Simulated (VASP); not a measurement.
An input for Quantum ESPRESSO's pw.x (written as the equivalent of a VASP run, and not itself run):

```
&CONTROL
  calculation = 'vc-relax'
  pseudo_dir = './pseudo'
  outdir = './out'
  tprnfor = .true.
  tstress = .true.
  nstep = 60
  forc_conv_thr = 0.00039
/
&SYSTEM
  ibrav = 0
  nat = 2
  ntyp = 2
  ecutwfc = 86
  occupations = 'smearing'
  smearing = 'gaussian'
  degauss = 0.003675
  input_dft = 'pw91'
/
&ELECTRONS
  conv_thr = 7.3e-08
  electron_maxstep = 100
/
&IONS
/
&CELL
/
ATOMIC_SPECIES
  Hg 200.592 Hg.upf
  Se 78.971 Se.upf
CELL_PARAMETERS angstrom
     0.0000000    3.0400000    3.0400000
     3.0400000    0.0000000    3.0400000
     3.0400000    3.0400000    0.0000000
ATOMIC_POSITIONS crystal
  Hg   0.0000000  0.0000000  0.0000000
  Se   0.2500000  0.2500000  0.2500000
K_POINTS automatic
  7 7 7 0 0 0
```

Translate this input to VASP (INCAR, KPOINTS, POSCAR, choice of POTCAR).

Several could match; the one computed here: 
File POSCAR:
```
HgSe
1
    0.0000000000     3.0400000000     3.0400000000
    3.0400000000     0.0000000000     3.0400000000
    3.0400000000     3.0400000000     0.0000000000
Hg Se
1 1
Direct
  0.0000000000   0.0000000000   0.0000000000
  0.2500000000   0.2500000000   0.2500000000
```

KPOINTS:
```
Automatic mesh
0
Gamma
7 7 7
0 0 0
```

INCAR:
```
! general
SYSTEM  = HgSe
PREC    = Accurate
ENCUT   = 520
LREAL   = .FALSE.
LASPH   = .TRUE.

! electronic loop
EDIFF   = 1E-6
NELM    = 100
ALGO    = Normal
LMAXMIX = 6

! smearing
ISMEAR  = 0
SIGMA   = 0.05

! functional
GGA     = 91

! ions
IBRION  = 2
NSW     = 60
ISIF    = 3
EDIFFG  = -0.01

! output
LWAVE   = .FALSE.
LCHARG  = .FALSE.
```

POTCAR, in this order: Hg Se (PBE.64 set). Program: vasp_std.

What does not carry over: the potentials are each code's own (VASP's PAW set, PseudoDojo norm-conserving files in pw.x), so ENCUT and ecutwfc are chosen apart and not converted; conv_thr bounds pw.x's estimated SCF error, while EDIFF bounds the energy change between steps; forc_conv_thr acts on force components and is met together with etot_conv_thr.

The compound is HgSe in the zinc blende structure. This run relaxes it. Symmetry was kept, so distortions that lower it aren't found.
